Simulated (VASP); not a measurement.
All values below come from PW91 GGA, VASP's PBE PAW potentials (set 64) (plane waves; VASP).

VASP input:

**KPOINTS**
```
Automatic mesh
0
Gamma
16 16 16
0 0 0
```

File POSCAR:
```
NbC
4.4877910
  0.0000000000   0.4999999688   0.4999999688
  0.4999999688   0.0000000000   0.4999999688
  0.4999999688   0.4999999688   0.0000000000
Nb C
1 1
Cart
  0.0000000000   0.0000000000   0.0000000000
  0.4999999688   0.4999999688   0.4999999688
```

**INCAR**
```
! general
SYSTEM  = NbC
PREC    = Accurate
ENCUT   = 520
LREAL   = .False.   ! projection in real space or not
LASPH   = .True.   ! aspherical one-centre terms

! electronic loop
EDIFF   = 1E-7   ! SCF stop (eV)
NELM    = 100
ALGO    = Normal
LMAXMIX = 4   ! l cut-off of mixed one-centre charges

! smearing
ISMEAR  = -5

! functional
GGA     = 91   ! PW91

! ions
ISIF    = 2

! output
LWAVE   = .False.
LCHARG  = .True.
LORBIT  = 11
NEDOS   = 601
```

POTCAR, in this order: Nb_sv C (PBE.64 set). Program: vasp_std.

Task: What will the output report for the number of irreducible k-points (NKPTS), largest plane-wave count, number of space-group operations, FFT grid (NGX, NGY, NGZ)?

Result: 
The number of irreducible k-points (NKPTS) is 145 and the largest plane-wave count is 620. The number of space-group operations comes out as 48 and the FFT grid (NGX, NGY, NGZ) is 24 × 24 × 24.

The compound is NbC in the rock salt structure. It was relaxed first. The electron count is odd and the run is not spin-polarised, which forces a metal.
